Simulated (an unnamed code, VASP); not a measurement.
# GeSe2 in two plane-wave programs, part 2 of 2

Aim: how closely do two programs agree when they are given the same cell, functional and k mesh? The cell is taken from a series of runs on this material, whose earlier steps may have relaxed, scaled, displaced or heated it; both programs get it as it stands.

VASP 6.6.1 and the unnamed code.

So far: Set-up; the unnamed code: zone-centre phonons, PBE.

## (3) VASP: zone-centre phonons, PBE

Level of this step: PBE; plane waves and PAW (Ge_d, Se) (VASP).

The same cell, functional, mesh and smearing now go to VASP, with its own data sets.

Lines of VASP's logs that name or quote its potential files are left out.

INCAR

```
SYSTEM = GeSe2
PREC = Accurate
ENCUT = 500
EDIFF = 1E-08
NELM = 120
ISMEAR = 1
SIGMA = 0.2
LREAL = .FALSE.
ALGO = Normal
GGA = PE
NBANDS = 19
LORBIT = 11
LWAVE = .FALSE.
LCHARG = .FALSE.
ISIF = 2
IBRION = 8
LASPH = .TRUE.
GGA_COMPAT = .FALSE.
NELMDL = -8
KPAR = 2
```

POSCAR

```
GeSe2
1.0
    3.5341328992      0.0000000000      0.0000000000
   -1.7670664496      2.9994358937      0.0000000000
    0.0000000000      0.0000000000     30.4600000000
Ge Se
1 2
Direct
    0.3328182116      0.6656364232      0.3282994091
    0.6669242276      0.3338484551      0.3839118569
    0.6669242276      0.3338484551      0.2726869613
```

KPOINTS

```
Automatic mesh
0
Gamma
15 15 1
0 0 0
```

PAW data sets: Ge_d and Se (PBE family, release 64).

Run with:

```console
> mpirun -np 2 vasp_std
```

Numbers of over 12 decimals in the logs are rounded to 6 here.

The program printed:

```text
[banner, memory and clock lines left out]
running    2 mpi-ranks, on    1 nodes
 distrk:  each k-point on    1 cores,    2 groups
 distr:  one band on    1 cores,    1 groups

 POSCAR found type information on POSCAR GeSe
 POSCAR found :  2 types and       3 ions
 LDA part: xc-table for (Slater+PW92), standard interpolation
 POSCAR, INCAR and KPOINTS ok, starting setup
 FFT: planning ... GRIDC
 FFT: planning ... GRID_SOFT
 FFT: planning ... GRID
 WAVECAR not read
 entering main loop
       N       E                     dE             d eps       ncg     rms          rms(c)
DAV:   1     0.187069190196E+03    0.18707E+03   -0.10791E+04  2656   0.120E+03
DAV:   2     0.142623428626E+02   -0.17281E+03   -0.16759E+03  3206   0.237E+02
DAV:   3    -0.102926483828E+02   -0.24555E+02   -0.24388E+02  3285   0.107E+02
DAV:   4    -0.111263361290E+02   -0.83369E+00   -0.83197E+00  3391   0.250E+01
DAV:   5    -0.111607057895E+02   -0.34370E-01   -0.34368E-01  3667   0.473E+00
DAV:   6    -0.111611139742E+02   -0.40818E-03   -0.40818E-03  3527   0.447E-01
DAV:   7    -0.111611354242E+02   -0.21450E-04   -0.21450E-04  3724   0.992E-02
DAV:   8    -0.111611358590E+02   -0.43481E-06   -0.43533E-06  3590   0.119E-02    0.437E+00
DAV:   9    -0.110370497354E+02    0.12409E+00   -0.26211E-01  3597   0.547E+00    0.271E+00
DAV:  10    -0.110172518646E+02    0.19798E-01   -0.11968E-01  2701   0.180E+00    0.279E-01
DAV:  11    -0.110170066790E+02    0.24519E-03   -0.10045E-02  2733   0.830E-01    0.184E-01
DAV:  12    -0.110169210259E+02    0.85653E-04   -0.67947E-04  3078   0.173E-01    0.770E-02
DAV:  13    -0.110169308031E+02   -0.97772E-05   -0.26195E-04  3136   0.990E-02    0.257E-02
DAV:  14    -0.110169557604E+02   -0.24957E-04   -0.55032E-05  2832   0.477E-02    0.132E-02
[...]
DAV:  20    -0.110171558702E+02   -0.77560E-05   -0.14054E-07  2576   0.108E-03    0.735E-04
DAV:  21    -0.110171581972E+02   -0.23270E-05   -0.27118E-08  2727   0.856E-04    0.215E-04
DAV:  22    -0.110171594658E+02   -0.12686E-05   -0.38339E-08  2522   0.533E-04    0.178E-04
DAV:  23    -0.110171600082E+02   -0.54243E-06   -0.24647E-09  2499   0.261E-04    0.129E-04
DAV:  24    -0.110171605954E+02   -0.58717E-06   -0.63929E-09  2130   0.243E-04    0.479E-05
DAV:  25    -0.110171606951E+02   -0.99715E-07    0.12315E-09  2637   0.109E-04    0.598E-05
DAV:  26    -0.110171607801E+02   -0.85025E-07    0.12494E-09  2434   0.889E-05    0.132E-05
DAV:  27    -0.110171607888E+02   -0.86466E-08    0.16843E-09  2229   0.448E-05
   1 F= -.11017161E+02 E0= -.11018643E+02  d E =0.444645E-02
 Linear response reoptimize wavefunctions to high precision
DAV:   1    -0.110171607958E+02   -0.69645E-08    0.16913E-09  2304   0.329E-05
DAV:   2    -0.110171607957E+02    0.50932E-10    0.17095E-09  1837   0.187E-05
DAV:   3    -0.110171607957E+02   -0.32742E-10    0.17120E-09  1600   0.136E-05
 Linear response DOF=           6
 Linear response progress:
  Degree of freedom:   1/  6
       N       E                     dE             d eps       ncg     rms          rms(c)
RMM:   1    -0.183277858132E+00   -0.18328E+00    0.66748E+00  4864   0.541E+01
RMM:   2    -0.189188203268E+00   -0.59103E-02   -0.10021E-02  7963   0.734E-01    0.515E-02
RMM:   3    -0.189122138535E+00    0.66065E-04   -0.58754E-04  8390   0.215E-01    0.316E-02
RMM:   4    -0.188869900564E+00    0.25224E-03   -0.58458E-05  8555   0.901E-02    0.318E-03
RMM:   5    -0.188874244633E+00   -0.43441E-05   -0.95882E-06  9144   0.343E-02    0.164E-03
RMM:   6    -0.188883645894E+00   -0.94013E-05   -0.18517E-06  9264   0.134E-02    0.506E-04
RMM:   7    -0.188886869433E+00   -0.32235E-05   -0.61731E-07  9304   0.496E-03    0.219E-04
RMM:   8    -0.188886968819E+00   -0.99386E-07   -0.33110E-07  9155   0.223E-03    0.344E-05
RMM:   9    -0.188887297541E+00   -0.32872E-06   -0.11781E-07  9536   0.926E-04    0.217E-05
RMM:  10    -0.188887349774E+00   -0.52234E-07   -0.11037E-07  9357   0.444E-04    0.668E-06
RMM:  11    -0.188887434760E+00   -0.84986E-07   -0.82948E-08  9739   0.214E-04    0.392E-06
RMM:  12    -0.188887485067E+00   -0.50306E-07   -0.64391E-08  9691   0.114E-04    0.138E-06
RMM:  13    -0.188887477018E+00    0.80488E-08   -0.41473E-08  9104   0.631E-05    0.142E-06
 first order change of Fermi-energy   0.36433E-04
 force on displaced ion       1 direction 1 :  -3.147   0.001   0.000
 Linear response progress:
  Degree of freedom:   2/  6
       N       E                     dE             d eps       ncg     rms          rms(c)
RMM:   1    -0.183015107649E+00   -0.18302E+00    0.67290E+00  2755   0.542E+01
RMM:   2    -0.188908366558E+00   -0.58933E-02   -0.98628E-03  4501   0.734E-01    0.516E-02
RMM:   3    -0.188854634245E+00    0.53732E-04   -0.59316E-04  4730   0.214E-01    0.316E-02
RMM:   4    -0.188601381907E+00    0.25325E-03   -0.74319E-05  4857   0.900E-02    0.325E-03
RMM:   5    -0.188602847694E+00   -0.14658E-05   -0.12316E-05  5256   0.345E-02    0.164E-03
RMM:   6    -0.188611978210E+00   -0.91305E-05   -0.17096E-06  5276   0.133E-02    0.510E-04
RMM:   7    -0.188615477552E+00   -0.34993E-05   -0.36476E-07  5264   0.498E-03    0.213E-04
RMM:   8    -0.188615440067E+00    0.37486E-07   -0.11621E-07  5122   0.220E-03    0.397E-05
RMM:   9    -0.188615658701E+00   -0.21863E-06   -0.12098E-07  5343   0.927E-04    0.256E-05
[...]
RMM:   2    -0.216913578232E+00   -0.57692E-02   -0.11532E-02  4487   0.758E-01    0.109E-01
RMM:   3    -0.216680520399E+00    0.23306E-03   -0.75079E-04  4803   0.239E-01    0.703E-02
RMM:   4    -0.216524421786E+00    0.15610E-03   -0.23320E-04  4910   0.112E-01    0.395E-02
RMM:   5    -0.216358299760E+00    0.16612E-03   -0.60681E-05  4921   0.585E-02    0.871E-03
RMM:   6    -0.216372606477E+00   -0.14307E-04   -0.66300E-06  5249   0.212E-02    0.355E-03
RMM:   7    -0.216402814133E+00   -0.30208E-04   -0.20595E-06  5150   0.850E-03    0.906E-04
RMM:   8    -0.216405075806E+00   -0.22617E-05   -0.56812E-07  5223   0.397E-03    0.502E-04
RMM:   9    -0.216405763272E+00   -0.68747E-06   -0.38747E-07  5238   0.198E-03    0.135E-04
RMM:  10    -0.216407015609E+00   -0.12523E-05   -0.73280E-07  5331   0.111E-03    0.917E-05
RMM:  11    -0.216407008481E+00    0.71276E-08   -0.56485E-07  5169   0.695E-04    0.560E-05
RMM:  12    -0.216407093120E+00   -0.84639E-07   -0.66963E-07  5303   0.445E-04    0.265E-05
RMM:  13    -0.216406872834E+00    0.22029E-06   -0.38853E-07  5247   0.290E-04    0.194E-05
RMM:  14    -0.216406967764E+00   -0.94930E-07   -0.28688E-07  5527   0.189E-04    0.784E-06
RMM:  15    -0.216407041791E+00   -0.74027E-07   -0.21340E-07  5374   0.148E-04    0.457E-06
RMM:  16    -0.216407076813E+00   -0.35022E-07   -0.14683E-07  5405   0.915E-05    0.216E-06
RMM:  17    -0.216407098923E+00   -0.22110E-07   -0.84917E-08  5540   0.534E-05    0.142E-06
RMM:  18    -0.216407099930E+00   -0.10069E-08   -0.52112E-08  5319   0.390E-05    0.107E-06
 first order change of Fermi-energy   0.71888E-03
 force on displaced ion       1 direction 3 :   0.000  -0.031  -5.147
 Linear response progress:
  Degree of freedom:   4/  6
       N       E                     dE             d eps       ncg     rms          rms(c)
RMM:   1    -0.740953638372E-01   -0.74095E-01    0.45088E-02  9569   0.128E+00
RMM:   2    -0.738680284958E-01    0.22734E-03   -0.38533E-03  7491   0.328E-01    0.820E-02
RMM:   3    -0.740986544566E-01   -0.23063E-03   -0.15385E-04  7815   0.726E-02    0.440E-02
RMM:   4    -0.743978449276E-01   -0.29919E-03   -0.43473E-05  8530   0.402E-02    0.605E-03
RMM:   5    -0.744056911970E-01   -0.78463E-05   -0.18582E-06  8858   0.859E-03    0.212E-03
RMM:   6    -0.744016880266E-01    0.40032E-05   -0.13577E-07  8807   0.246E-03    0.873E-04
RMM:   7    -0.744040361544E-01   -0.23481E-05    0.46725E-08  8833   0.890E-04    0.573E-04
RMM:   8    -0.744066462312E-01   -0.26101E-05    0.65143E-08  8737   0.507E-04    0.114E-04
RMM:   9    -0.744073075197E-01   -0.66129E-06    0.76608E-08  9036   0.160E-04    0.405E-05
RMM:  10    -0.744072056390E-01    0.10188E-06    0.68118E-08  8849   0.697E-05    0.842E-06
RMM:  11    -0.744072504027E-01   -0.44764E-07    0.10788E-09  9375   0.217E-05    0.473E-06
RMM:  12    -0.744072920053E-01   -0.41603E-07    0.32940E-09  8695   0.934E-06    0.951E-07
RMM:  13    -0.744072932049E-01   -0.11996E-08    0.58852E-09  7451   0.235E-06    0.372E-07
 first order change of Fermi-energy  -0.41127E-04
 force on displaced ion       2 direction 1 :   0.134   0.007   0.000
 Linear response progress:
  Degree of freedom:   5/  6
       N       E                     dE             d eps       ncg     rms          rms(c)
RMM:   1    -0.736951463379E-01   -0.73695E-01    0.42635E-02  5413   0.128E+00
RMM:   2    -0.733226829353E-01    0.37246E-03   -0.39412E-03  4261   0.332E-01    0.811E-02
RMM:   3    -0.735572023342E-01   -0.23452E-03   -0.14869E-04  4399   0.728E-02    0.437E-02
RMM:   4    -0.738549856616E-01   -0.29778E-03   -0.44498E-05  4916   0.401E-02    0.772E-03
RMM:   5    -0.738602919560E-01   -0.53063E-05   -0.30530E-06  4904   0.892E-03    0.465E-03
RMM:   6    -0.738602896599E-01    0.22961E-08   -0.40225E-07  4906   0.486E-03    0.123E-03
RMM:   7    -0.738596725249E-01    0.61714E-06   -0.69679E-08  5081   0.131E-03    0.480E-04
RMM:   8    -0.738644353170E-01   -0.47628E-05   -0.21761E-08  4916   0.648E-04    0.748E-05
RMM:   9    -0.738645706722E-01   -0.13536E-06   -0.73279E-09  5099   0.168E-04    0.305E-05
RMM:  10    -0.738645055142E-01    0.65158E-07    0.44340E-09  5025   0.769E-05    0.894E-06
RMM:  11    -0.738645414089E-01   -0.35895E-07    0.57427E-09  5196   0.216E-05    0.449E-06
RMM:  12    -0.738645865651E-01   -0.45156E-07    0.84925E-10  5088   0.153E-05    0.180E-06
RMM:  13    -0.738645940761E-01   -0.75110E-08   -0.19189E-09  4969   0.581E-06    0.146E-06
 first order change of Fermi-energy  -0.57471E-02
 force on displaced ion       2 direction 2 :   0.000   0.011  -0.091
 Linear response progress:
  Degree of freedom:   6/  6
       N       E                     dE             d eps       ncg     rms          rms(c)
RMM:   1    -0.123440080637E+00   -0.12344E+00    0.59326E-02  5058   0.152E+00
RMM:   2    -0.121557893532E+00    0.18822E-02   -0.60464E-03  4559   0.369E-01    0.910E-02
RMM:   3    -0.121593290032E+00   -0.35397E-04   -0.15080E-04  4749   0.680E-02    0.539E-02
RMM:   4    -0.121637238677E+00   -0.43949E-04   -0.95783E-05  4801   0.379E-02    0.380E-02
RMM:   5    -0.121634472424E+00    0.27663E-05   -0.23994E-05  4850   0.219E-02    0.758E-03
RMM:   6    -0.121647821251E+00   -0.13349E-04   -0.72182E-07  4650   0.671E-03    0.250E-03
RMM:   7    -0.121646729933E+00    0.10913E-05   -0.19256E-07  4945   0.286E-03    0.507E-04
RMM:   8    -0.121647377969E+00   -0.64804E-06   -0.20674E-08  4633   0.147E-03    0.283E-04
RMM:   9    -0.121649237281E+00   -0.18593E-05   -0.35814E-08  4991   0.823E-04    0.143E-04
RMM:  10    -0.121650435908E+00   -0.11986E-05   -0.23115E-08  4762   0.616E-04    0.864E-05
RMM:  11    -0.121651161620E+00   -0.72571E-06   -0.17954E-08  4969   0.383E-04    0.589E-05
RMM:  12    -0.121651549933E+00   -0.38831E-06    0.16789E-08  4871   0.264E-04    0.239E-05
RMM:  13    -0.121651648196E+00   -0.98263E-07   -0.13681E-08  5147   0.142E-04    0.152E-05
RMM:  14    -0.121651633110E+00    0.15086E-07   -0.45544E-08  5253   0.923E-05    0.728E-06
RMM:  15    -0.121651660145E+00   -0.27035E-07    0.83070E-09  5173   0.491E-05    0.344E-06
RMM:  16    -0.121651683509E+00   -0.23363E-07   -0.16589E-08  5242   0.307E-05    0.242E-06
RMM:  17    -0.121651694753E+00   -0.11245E-07    0.21259E-09  5168   0.158E-05    0.120E-06
RMM:  18    -0.121651692429E+00    0.23241E-08    0.24274E-09  4924   0.110E-05    0.748E-07
 first order change of Fermi-energy  -0.49877E+00
 force on displaced ion       2 direction 3 :  -0.000  -0.100  -5.867
 Linear response finished
```

From OUTCAR (step 3):

```text
ion  position               nearest neighbor table
   1  0.333  0.666  0.328-   3 2.62   2 2.62   3 2.64   2 2.64   3 2.64   2 2.64
   2  0.667  0.334  0.384-   1 2.62   1 2.64   1 2.64
   3  0.667  0.334  0.273-   1 2.62   1 2.64   1 2.64

  LATTYP: Found a base centered orthorhombic cell.
 ALAT       =     3.5341328992
 B/A-ratio  =     1.6974097915
 C/A-ratio  =     8.6188043486

 Subroutine GETGRP returns: Found  4 space group operations
 (whereof  2 operations were pure point group operations)

The static configuration has the point symmetry C_1h.
 The point group associated with its full space group is C_2v.

 Found     64 irreducible k-points:

   k-points           NKPTS =     64   k-points in BZ     NKDIM =     64   number of bands    NBANDS=     19

   dimension x,y,z NGX =    28 NGY =   28 NGZ =  224
   dimension x,y,z NGXF=    56 NGYF=   56 NGZF=  448

   ENCUT  =  500.0 eV  36.75 Ry    6.06 a.u.   6.44  6.35 55.54*2*pi/ulx,y,z

   NELECT =      26.0000    total number of electrons

 k-points in reciprocal lattice and weights: Automatic mesh
   0.00000000  0.00000000  0.00000000       0.004
   0.06666667  0.00000000  0.00000000       0.018
   0.13333333  0.00000000  0.00000000       0.018
   0.20000000  0.00000000  0.00000000       0.018
   0.26666667  0.00000000  0.00000000       0.018
   0.33333333  0.00000000  0.00000000       0.018
   0.40000000  0.00000000  0.00000000       0.018
   0.46666667  0.00000000  0.00000000       0.018
   0.00000000  0.06666667  0.00000000       0.009
[...]
0.00000000  0.46666667  0.00000000       0.009
   0.06666667  0.46666667  0.00000000       0.009

 average (electrostatic) potential at core
       1 -83.0684       2 -61.6710       3 -61.6710

  Total        0.2873869      0.9038426      0.0378315      0.0000000      0.0000000      0.0000000
  in kB        1.4260186      4.4848823      0.1877207      0.0000000      0.0000000      0.0000000
  external PRESSURE =       2.0328739 kB  Pullay stress =       0.0000000 kB

  energy-cutoff  :      500.00
  volume of cell :      322.89
      direct lattice vectors                 reciprocal lattice vectors
     3.534132899  0.000000000  0.000000000     0.282954837  0.166698012  0.000000000
    -1.767066450  2.999435894  0.000000000     0.000000000  0.333396024  0.000000000
     0.000000000  0.000000000 30.460000000     0.000000000  0.000000000  0.032829941

 POSITION                                       TOTAL-FORCE (eV/Angst)
 -----------------------------------------------------------------------------------
      0.00000      1.99653     10.00000         0.000000      0.000233      0.000000
      1.76707      1.00136     11.69396         0.000000     -0.000116      0.016111
      1.76707      1.00136      8.30604         0.000000     -0.000116     -0.016111
 -----------------------------------------------------------------------------------
    total drift:                               -0.000002      0.000972     -0.000139

 Eigenvectors and eigenvalues of the dynamical matrix
 ----------------------------------------------------

   1 f  =    5.318996 THz    33.420236 2PiTHz  177.422599 cm-1    21.997589 meV
             X         Y         Z           dx          dy          dz
      0.000000  1.996534 10.000000    -0.000000    0.050198    0.000000
      1.767066  1.001357 11.693955     0.000000   -0.023875   -0.705812
      1.767066  1.001357  8.306045     0.000000   -0.023875    0.705812

   2 f  =    5.039491 THz    31.664057 2PiTHz  168.099332 cm-1    20.841652 meV
             X         Y         Z           dx          dy          dz
      0.000000  1.996534 10.000000    -0.000000   -0.000000    0.825934
      1.767066  1.001357 11.693955     0.000000   -0.008967   -0.398542
      1.767066  1.001357  8.306045     0.000000    0.008967   -0.398542

   3 f  =    4.146849 THz    26.055419 2PiTHz  138.323987 cm-1    17.149981 meV
             X         Y         Z           dx          dy          dz
      0.000000  1.996534 10.000000     0.000000   -0.825270   -0.000000
      1.767066  1.001357 11.693955    -0.000000    0.397033   -0.042777
      1.767066  1.001357  8.306045    -0.000000    0.397033    0.042777

   4 f  =    3.954696 THz    24.848089 2PiTHz  131.914467 cm-1    16.355302 meV
             X         Y         Z           dx          dy          dz
      0.000000  1.996534 10.000000    -0.823017   -0.000000   -0.000000
      1.767066  1.001357 11.693955     0.401648   -0.000000    0.000000
      1.767066  1.001357  8.306045     0.401648   -0.000000    0.000000

   5 f/i=    0.006604 THz     0.041491 2PiTHz    0.220270 cm-1     0.027310 meV
             X         Y         Z           dx          dy          dz
      0.000000  1.996534 10.000000     0.000000   -0.562503   -0.000000
      1.767066  1.001357 11.693955     0.000000   -0.584632   -0.000227
      1.767066  1.001357  8.306045     0.000000   -0.584632    0.000227

   6 f/i=    0.014905 THz     0.093648 2PiTHz    0.497163 cm-1     0.061640 meV
             X         Y         Z           dx          dy          dz
      0.000000  1.996534 10.000000     0.000000   -0.000000    0.563671
      1.767066  1.001357 11.693955     0.000000    0.000150    0.584070
      1.767066  1.001357  8.306045     0.000000   -0.000150    0.584070

   7 f/i=    0.032558 THz     0.204566 2PiTHz    1.086010 cm-1     0.134648 meV
             X         Y         Z           dx          dy          dz
      0.000000  1.996534 10.000000     0.568016    0.000000   -0.000000
      1.767066  1.001357 11.693955     0.581961    0.000000   -0.000000
      1.767066  1.001357  8.306045     0.581961    0.000000   -0.000000

   8 f/i=    2.350589 THz    14.769185 2PiTHz   78.407204 cm-1     9.721250 meV
             X         Y         Z           dx          dy          dz
      0.000000  1.996534 10.000000    -0.000000    0.000000    0.010355
      1.767066  1.001357 11.693955    -0.000000    0.707050   -0.005178
      1.767066  1.001357  8.306045     0.000000   -0.707050   -0.005178

   9 f/i=    2.424081 THz    15.230948 2PiTHz   80.858627 cm-1    10.025188 meV
             X         Y         Z           dx          dy          dz
      0.000000  1.996534 10.000000     0.000000    0.000000    0.000000
      1.767066  1.001357 11.693955    -0.707107   -0.000000   -0.000000
      1.767066  1.001357  8.306045     0.707107    0.000000   -0.000000

 ELASTIC MODULI CONTR FROM IONIC RELAXATION (kBar)
 Direction    XX          YY          ZZ          XY          YZ          ZX
 --------------------------------------------------------------------------------
 XX         -13.5162    -15.8984    -57.9313      0.0000     -0.0000      0.0000
 YY         -15.8984    -22.6927    -74.5921      0.0000     -0.0000     -0.0000
 ZZ         -57.9313    -74.5921   -258.7198      0.0000     -0.0000     -0.0000
 XY           0.0000      0.0000      0.0000     -0.4603      0.0000      0.0000
 YZ          -0.0000     -0.0000     -0.0000      0.0000     -0.0213     -0.0000
 ZX           0.0000     -0.0000     -0.0000     -0.0000     -0.0000      0.0000
 --------------------------------------------------------------------------------
```

## (4) Differences

Known differences besides the potentials themselves: the unnamed code cuts the interaction across the vacuum, VASP repeats the sheet without a dipole correction; the data sets hold 46 valence electrons in the unnamed code (on its PAW soft_1 files) and 26 in VASP; the cutoff is 420 eV in the unnamed code and 500 eV in VASP. Total energies have different zeros and are not compared.

Both answers:

```csv
quantity,unnamed code,VASP,difference
"optical mode 1 (imaginary, printed as negative) (cm⁻¹)",-80.8,-80.9,+0.1
"optical mode 2 (imaginary, printed as negative) (cm⁻¹)",-78.2,-78.4,+0.2
optical mode 3 (cm⁻¹),133.2,131.9,+0.94 %
optical mode 4 (cm⁻¹),138.3,138.3,-0.02 %
optical mode 5 (cm⁻¹),168.1,168.1,+0.02 %
optical mode 6 (cm⁻¹),176.8,177.4,-0.36 %
```

Modes are paired by rising frequency, not by their patterns, so a pair may set unlike modes beside each other; they are those without the splitting of longitudinal modes. Where the cell holds vacuum, a pressure given here is an average over it and none of the material.

## (5) What came out

```
r.m.s. difference of the optical zone-centre modes, each program's sorted by frequency (zone-centre phonons, PBE) : 0.58 cm⁻¹
difference in optical mode 3 (zone-centre phonons, PBE)                                                           : +0.9 %
```

The r.m.s. difference of the optical zone-centre modes, each program's sorted by frequency is 0.58 cm⁻¹ (zone-centre phonons, PBE). The data sets hold unlike numbers of valence electrons (46 in the unnamed code and 26 in VASP), so part of the differences may come from the potentials. Among the rows given in per cent, the largest difference of the zone-centre phonons, PBE pair is in optical mode 3, +0.9 %. Such differences can come from data sets, numerical settings and the points named under the comparisons, not from the functional's error against experiment.

[Lines on the potential files, build, host, timing and source positions are cut from VASP's logs without a mark.]

[Logs are printed without paths, hosts, clocks, repeated set-up lines and the standing remarks that a program may print on its own settings, such as how far it seeks lower states.]

[Hosts, paths, dates, database ids (printed as entryN), source tags and the programs' standing remarks are cut or masked in the printed files.]

[VASP runs that did not converge can be left out without a line of their own.]
